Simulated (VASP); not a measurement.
Level of theory: PBEsol GGA, VASP's PBE PAW potentials (set 64) (plane waves; VASP).

Input for VASP

INCAR:
```
SYSTEM = Ge
PREC = Accurate
ENCUT = 500
EDIFF = 1E-6
NELM = 100
ALGO = Normal
LREAL = .FALSE.
LASPH = .TRUE.
ISMEAR = 0
SIGMA = 0.05
GGA = PS
LMAXMIX = 4
LWAVE = .FALSE.
LCHARG = .FALSE.
IBRION = 2
ISIF = 3
NSW = 30
EDIFFG = -0.01
LATTICE_CONSTRAINTS = .FALSE. .FALSE. .TRUE.
```

### KPOINTS
```
Automatic mesh
0
gamma
  4 6 6
```

POSCAR:
```
Ge
1
    5.4394061244     0.0000000000     0.0000000000
    0.0000000000     3.9111885458     0.0000000000
    0.0000000000     0.0000000000     4.1289248154
Ge
4
Direct
  0.0000000000   0.0000000000   0.0000000000
  0.2500000000   0.0000000000   0.5000000000
  0.5000000000   0.5000000000   0.5000000000
  0.7500000000   0.5000000000   0.0000000000
```

POTCAR, in this order: Ge_d (PBE.64 set). Program: vasp_std.

What VASP printed:

File OSZICAR:
```
       N       E                     dE             d eps       ncg     rms          rms(c)
DAV:   1     0.478524708892E+03    0.47852E+03   -0.28347E+04  3561   0.461E+03
DAV:   2     0.616022800066E+02   -0.41692E+03   -0.41115E+03  3176   0.824E+02
DAV:   3    -0.158035692295E+02   -0.77406E+02   -0.76540E+02  3562   0.213E+02
DAV:   4    -0.198506546748E+02   -0.40471E+01   -0.40397E+01  3563   0.584E+01
DAV:   5    -0.199335624824E+02   -0.82908E-01   -0.82889E-01  3708   0.935E+00    0.485E+00
DAV:   6    -0.197089081066E+02    0.22465E+00   -0.11073E-01  3933   0.314E+00    0.277E+00
DAV:   7    -0.195945138030E+02    0.11439E+00   -0.18811E-01  3367   0.325E+00    0.219E-01
DAV:   8    -0.195968838647E+02   -0.23701E-02   -0.20886E-02  3672   0.164E+00    0.112E-01
DAV:   9    -0.195973000260E+02   -0.41616E-03   -0.76926E-04  3961   0.177E-01    0.454E-02
DAV:  10    -0.195973443204E+02   -0.44294E-04   -0.80126E-05  4052   0.105E-01    0.160E-02
DAV:  11    -0.195973528322E+02   -0.85118E-05   -0.13261E-05  3067   0.253E-02    0.288E-03
DAV:  12    -0.195973535204E+02   -0.68824E-06   -0.22138E-06  2964   0.901E-03
   1 F= -.19597354E+02 E0= -.19597062E+02  d E =-.195974E+02
       N       E                     dE             d eps       ncg     rms          rms(c)
DAV:   1    -0.198546940258E+02   -0.25734E+00   -0.17674E+01  4146   0.347E+01    0.315E+00
DAV:   2    -0.197040637887E+02    0.15063E+00   -0.79648E-01  3704   0.122E+01    0.178E+00
DAV:   3    -0.196173257370E+02    0.86738E-01   -0.18530E-01  4191   0.623E+00    0.317E-01
DAV:   4    -0.196188966584E+02   -0.15709E-02   -0.56102E-02  3391   0.305E+00    0.190E-01
DAV:   5    -0.196183576755E+02    0.53898E-03   -0.26211E-03  3820   0.647E-01    0.590E-02
DAV:   6    -0.196183903838E+02   -0.32708E-04   -0.38235E-04  3503   0.204E-01    0.258E-02
DAV:   7    -0.196183919314E+02   -0.15476E-05   -0.19396E-05  4308   0.687E-02    0.117E-02
DAV:   8    -0.196183888521E+02    0.30793E-05   -0.62338E-06  3937   0.465E-02    0.216E-03
DAV:   9    -0.196183888500E+02    0.21028E-08   -0.19185E-06  2202   0.156E-02
   2 F= -.19618389E+02 E0= -.19618115E+02  d E =-.210353E-01
       N       E                     dE             d eps       ncg     rms          rms(c)
DAV:   1    -0.196547606238E+02   -0.36372E-01   -0.21330E+00  4906   0.136E+01    0.107E+00
DAV:   2    -0.196363427470E+02    0.18418E-01   -0.77096E-02  3629   0.419E+00    0.603E-01
DAV:   3    -0.196262153771E+02    0.10127E-01   -0.23830E-02  4169   0.221E+00    0.106E-01
DAV:   4    -0.196263299603E+02   -0.11458E-03   -0.63968E-03  3416   0.107E+00    0.619E-02
DAV:   5    -0.196262688234E+02    0.61137E-04   -0.26806E-04  3907   0.215E-01    0.233E-02
DAV:   6    -0.196262679050E+02    0.91838E-06   -0.44867E-05  3396   0.787E-02    0.511E-03
DAV:   7    -0.196262676715E+02    0.23350E-06   -0.25595E-06  2656   0.175E-02
   3 F= -.19626268E+02 E0= -.19626154E+02  d E =-.289142E-01
       N       E                     dE             d eps       ncg     rms          rms(c)
DAV:   1    -0.196263001393E+02   -0.32234E-04   -0.32295E-03  4775   0.513E-01    0.422E-02
DAV:   2    -0.196262712444E+02    0.28895E-04   -0.12195E-04  3638   0.170E-01    0.238E-02
DAV:   3    -0.196262556942E+02    0.15550E-04   -0.37373E-05  4167   0.876E-02    0.428E-03
DAV:   4    -0.196262555630E+02    0.13122E-06   -0.10049E-05  3248   0.424E-02    0.245E-03
DAV:   5    -0.196262552782E+02    0.28474E-06   -0.33715E-07  1673   0.824E-03
   4 F= -.19626255E+02 E0= -.19626143E+02  d E =-.289018E-01
       N       E                     dE             d eps       ncg     rms          rms(c)
DAV:   1    -0.196414529907E+02   -0.15197E-01   -0.41686E-01  4815   0.715E+00    0.704E-01
DAV:   2    -0.196319192024E+02    0.95338E-02   -0.22107E-02  3970   0.242E+00    0.390E-01
DAV:   3    -0.196278851402E+02    0.40341E-02   -0.96625E-03  4221   0.137E+00    0.775E-02
DAV:   4    -0.196278967435E+02   -0.11603E-04   -0.27252E-03  3355   0.727E-01    0.388E-02
DAV:   5    -0.196278903977E+02    0.63458E-05   -0.99347E-05  3985   0.116E-01    0.197E-02
DAV:   6    -0.196278846906E+02    0.57071E-05   -0.18647E-05  4003   0.580E-02    0.560E-03
DAV:   7    -0.196278840402E+02    0.65041E-06   -0.29753E-06  2566   0.216E-02
   5 F= -.19627884E+02 E0= -.19627755E+02  d E =-.162876E-02
       N       E                     dE             d eps       ncg     rms          rms(c)
DAV:   1    -0.196300273268E+02   -0.21426E-02   -0.59155E-02  4847   0.267E+00    0.265E-01
DAV:   2    -0.196286854468E+02    0.13419E-02   -0.30869E-03  3971   0.908E-01    0.147E-01
DAV:   3    -0.196281218947E+02    0.56355E-03   -0.13456E-03  4221   0.514E-01    0.296E-02
DAV:   4    -0.196281202563E+02    0.16384E-05   -0.37894E-04  3365   0.274E-01    0.145E-02
DAV:   5    -0.196281190549E+02    0.12014E-05   -0.14493E-05  3887   0.459E-02    0.727E-03
DAV:   6    -0.196281180392E+02    0.10157E-05   -0.21400E-06  2363   0.208E-02    0.209E-03
DAV:   7    -0.196281178571E+02    0.18209E-06   -0.56916E-07  1731   0.895E-03
   6 F= -.19628118E+02 E0= -.19627951E+02  d E =-.186258E-02
       N       E                     dE             d eps       ncg     rms          rms(c)
DAV:   1    -0.196356477138E+02   -0.75297E-02   -0.23696E-01  4839   0.536E+00    0.530E-01
DAV:   2    -0.196302868029E+02    0.53609E-02   -0.12363E-02  3970   0.181E+00    0.294E-01
DAV:   3    -0.196280606144E+02    0.22262E-02   -0.52787E-03  4206   0.102E+00    0.591E-02
DAV:   4    -0.196280534742E+02    0.71402E-05   -0.14849E-03  3381   0.543E-01    0.285E-02
DAV:   5    -0.196280496856E+02    0.37885E-05   -0.57795E-05  3974   0.923E-02    0.142E-02
DAV:   6    -0.196280469512E+02    0.27344E-05   -0.87514E-06  3881   0.399E-02    0.475E-03
DAV:   7    -0.196280463891E+02    0.56217E-06   -0.16564E-06  1776   0.186E-02
   7 F= -.19628046E+02 E0= -.19627792E+02  d E =-.179111E-02
       N       E                     dE             d eps       ncg     rms          rms(c)
DAV:   1    -0.196312802303E+02   -0.32333E-02   -0.95979E-02  4838   0.336E+00    0.340E-01
DAV:   2    -0.196290812941E+02    0.21989E-02   -0.51005E-03  3986   0.116E+00    0.189E-01
DAV:   3    -0.196281694092E+02    0.91188E-03   -0.21458E-03  4221   0.653E-01    0.376E-02
DAV:   4    -0.196281721128E+02   -0.27037E-05   -0.60247E-04  3379   0.343E-01    0.182E-02
DAV:   5    -0.196281717475E+02    0.36532E-06   -0.22498E-05  4019   0.548E-02    0.885E-03
DAV:   6    -0.196281716105E+02    0.13699E-06   -0.30805E-06  2753   0.231E-02
   8 F= -.19628172E+02 E0= -.19627971E+02  d E =-.191633E-02
       N       E                     dE             d eps       ncg     rms          rms(c)
DAV:   1    -0.196289272474E+02   -0.75550E-03   -0.24112E-02  4853   0.170E+00    0.170E-01
DAV:   2    -0.196283756540E+02    0.55159E-03   -0.12593E-03  3962   0.582E-01    0.944E-02
DAV:   3    -0.196281468024E+02    0.22885E-03   -0.54249E-04  4222   0.328E-01    0.189E-02
DAV:   4    -0.196281448288E+02    0.19736E-05   -0.15239E-04  3380   0.174E-01    0.907E-03
DAV:   5    -0.196281441782E+02    0.65060E-06   -0.58546E-06  3327   0.298E-02
   9 F= -.19628144E+02 E0= -.19627913E+02  d E =-.188890E-02
       N       E                     dE             d eps       ncg     rms          rms(c)
DAV:   1    -0.196285115965E+02   -0.36677E-03   -0.10462E-02  4839   0.111E+00    0.113E-01
DAV:   2    -0.196282680257E+02    0.24357E-03   -0.56375E-04  3955   0.390E-01    0.624E-02
DAV:   3    -0.196281688913E+02    0.99134E-04   -0.23587E-04  4230   0.217E-01    0.124E-02
DAV:   4    -0.196281697881E+02   -0.89683E-06   -0.66051E-05  3387   0.114E-01    0.595E-03
DAV:   5    -0.196281699003E+02   -0.11212E-06   -0.21773E-06  2638   0.186E-02
  10 F= -.19628170E+02 E0= -.19627959E+02  d E =-.191462E-02
```

**OUTCAR**
```
------------------------ aborting loop because EDIFF is reached ----------------------------------------
  FORCE on cell =-STRESS in cart. coord.  units (eV):
  Direction    XX          YY          ZZ          XY          YZ          ZX
  --------------------------------------------------------------------------------------
  Total        2.5652417      2.9140740      0.0389399      0.0000000      0.0000000      0.0000000
  in kB       47.0038477     53.3956264      0.7135089      0.0000000      0.0000000      0.0000000
  external PRESSURE =      33.7043277 kB  Pullay stress =       0.0000000 kB
  volume of cell :       87.44
      direct lattice vectors                 reciprocal lattice vectors
     5.439406124  0.000000000  0.000000000     0.183843599  0.000000000  0.000000000
     0.000000000  3.911188546  0.000000000     0.000000000  0.255676756  0.000000000
     0.000000000  0.000000000  4.110032243     0.000000000  0.000000000  0.243307094
 POSITION                                       TOTAL-FORCE (eV/Angst)
 -----------------------------------------------------------------------------------
      0.02368      0.00000      0.00000         0.009017     -0.000000     -0.000000
      1.33617      0.00000      2.05502        -0.009017      0.000000      0.000000
      2.74339      1.95559      2.05502         0.009017     -0.000000     -0.000000
      4.05587      1.95559      0.00000        -0.009017     -0.000000      0.000000
 -----------------------------------------------------------------------------------
    total drift:                               -0.000000      0.000000      0.000000
  FREE ENERGIE OF THE ION-ELECTRON SYSTEM (eV)
  ---------------------------------------------------
  free  energy   TOTEN  =       -19.6281699003 eV

  energy  without entropy=      -19.6277488651  energy(sigma->0) =      -19.62795938

 reached required accuracy - stopping structural energy minimisation
```
(Selected blocks of OUTCAR.)

File CONTCAR:
```
Ge
   1.00000000000000
     5.4394061243999996    0.0000000000000000    0.0000000000000000
     0.0000000000000000    3.9111885458000000    0.0000000000000000
     0.0000000000000000    0.0000000000000000    4.1100322425929612
  Ge
     4
Direct
     0.0043540388922322    0.0000000000000000    0.0000000000000000
     0.2456459611077678    0.0000000000000000    0.5000000000000000
     0.5043540388922322    0.5000000000000000    0.5000000000000000
     0.7456459611077678    0.5000000000000000    0.0000000000000000
```

The compound is Ge in the diamond structure. This is a bulk cell that stands for a (110) film: the two in-plane edges are held under compression and only the third relaxes. The held edges aren't in the ratio √2 of cubic diamond, so the strain relative to cubic Ge differs between the two directions. Ge comes out metallic here and the 4×6×6 mesh is coarse for that, so the relaxed length and the stresses may not be converged with k-points. Symmetry was kept, so distortions that lower it aren't found.
